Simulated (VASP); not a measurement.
These are PBE GGA, VASP's PBE PAW potentials (set 64) (plane waves; VASP) values and carry that method's errors.

VASP input:

**KPOINTS**
```
k-points along high-symmetry lines
12
Line-mode
Reciprocal
  0.000000   0.000000   0.000000 ! GAMMA
 -0.500000  -0.500000  -0.500000 ! T

 -0.500000  -0.500000  -0.500000 ! T
 -0.500000  -0.217621  -0.782379 ! H_2

 -0.217621   0.217621  -0.500000 ! H_0
  0.000000   0.000000  -0.500000 ! L

  0.000000   0.000000  -0.500000 ! L
  0.000000   0.000000   0.000000 ! GAMMA

  0.000000   0.000000   0.000000 ! GAMMA
  0.000000   0.358811  -0.358811 ! S_0

 -0.358811   0.000000  -0.641189 ! S_2
 -0.500000   0.000000  -0.500000 ! F

 -0.500000   0.000000  -0.500000 ! F
  0.000000   0.000000   0.000000 ! GAMMA
```

**INCAR**
```
! general
SYSTEM  =  CaC6
PREC    =  Accurate
ENCUT   =  520
LREAL   =  .FALSE.
LASPH   =  .TRUE.
ICHARG  =  11

! electronic loop
EDIFF   =  1E-7
NELM    =  100
ALGO    =  Normal

! smearing
ISMEAR  =  0
SIGMA   =  0.05

! functional
GGA     =  PE

! output
LWAVE   =  .FALSE.
LCHARG  =  .FALSE.
LORBIT  =  11
```

POSCAR:
```
CaC6
1
    4.6969798416    -2.1721606555    -0.0025981087
    4.6969798416     2.1721606555    -0.0025981087
    3.6944504786     0.0000000000     3.6236645514
Ca C
1 6
Direct
  0.0000000000   0.0000000000   0.0000000000
  0.1668185827   0.8331814173   0.5000000000
  0.5000000000   0.1668185827   0.8331814173
  0.8331814173   0.5000000000   0.1668185827
  0.8331814173   0.1668185827   0.5000000000
  0.5000000000   0.8331814173   0.1668185827
  0.1668185827   0.5000000000   0.8331814173
```

POTCAR, in this order: Ca_sv C (PBE.64 set). Program: vasp_std. Read from the step before: CHGCAR.

Output

### OSZICAR
```
       N       E                     dE             d eps       ncg     rms          rms(c)
DAV:   1     0.226636173459E+03    0.22664E+03   -0.17164E+04  3528   0.155E+03
DAV:   2    -0.398968641225E+02   -0.26653E+03   -0.25731E+03  4765   0.355E+02
DAV:   3    -0.565398202469E+02   -0.16643E+02   -0.16149E+02  5080   0.828E+01
DAV:   4    -0.571066609877E+02   -0.56684E+00   -0.56396E+00  5412   0.136E+01
DAV:   5    -0.571191677402E+02   -0.12507E-01   -0.12505E-01  4794   0.188E+00
DAV:   6    -0.571196111436E+02   -0.44340E-03   -0.44339E-03  5009   0.302E-01
DAV:   7    -0.571196218830E+02   -0.10739E-04   -0.10740E-04  5126   0.459E-02
DAV:   8    -0.571196221571E+02   -0.27404E-06   -0.27363E-06  4921   0.709E-03
DAV:   9    -0.571196221638E+02   -0.67412E-08   -0.69853E-08  3095   0.116E-03
   1 F= -.57119622E+02 E0= -.57118984E+02  d E =-.127573E-02
```

OUTCAR:
```
 val. band max:        5.4980547779   @ k =   0.0000   0.0000  -0.1364

 cond. band min:       5.5758136834   @ k =  -0.1364   0.0000  -0.1364



 k-point     1 :       0.0000    0.0000    0.0000
  band No.  band energies     occupation
      1     -35.4869      2.00000
      2     -16.6587      2.00000
      3     -16.5489      2.00000
      4     -16.5489      2.00000
      5     -14.2450      2.00000
      6      -7.5915      2.00000
      7      -7.5915      2.00000
      8      -7.3965      2.00000
      9      -7.3965      2.00000
     10      -5.2054      2.00000
     11      -5.1747      2.00000
     12      -2.3521      2.00000
     13       2.0327      2.00000
     14       2.0327      2.00000
     15       3.9583      2.00000
     16       3.9583      2.00000
     17       4.4965      2.00000
     18       4.4965      2.00000
     19       5.1244      2.00000
     20       9.3397      0.00000
     21       9.3397      0.00000

 k-point     2 :      -0.0455   -0.0455   -0.0455
  band No.  band energies     occupation
      1     -35.4869      2.00000
      2     -16.6647      2.00000
      3     -16.5491      2.00000
      4     -16.5491      2.00000
      5     -14.2347      2.00000
      6      -7.5898      2.00000
      7      -7.5898      2.00000
      8      -7.3973      2.00000
      9      -7.3973      2.00000
     10      -5.2137      2.00000
     11      -5.1689      2.00000
     12      -2.3708      2.00000
     13       2.0330      2.00000
     14       2.0330      2.00000
     15       3.9695      2.00000
     16       3.9695      2.00000
     17       4.4773      2.00000
     18       4.4773      2.00000
     19       5.1580      2.00000
     20       9.3590      0.00000
     21       9.3597      0.00000

 k-point     3 :      -0.0909   -0.0909   -0.0909
  band No.  band energies     occupation
      1     -35.4869      2.00000
      2     -16.6819      2.00000
      3     -16.5495      2.00000
      4     -16.5495      2.00000
...
```

The density is held fixed in this step, so its total energy and stress have no physical meaning.

The compound is CaC6 in the sg166 structure. It was relaxed first. It is a metal: bands cross the Fermi level, so the "val. band max" and "cond. band min" in the log are only the highest filled and lowest empty levels at the sampled k-points, and their difference is no band gap. The occupations in this log come from filling the k-points along the lines alone, so the metal's true Fermi level must be taken from a run on a uniform mesh.
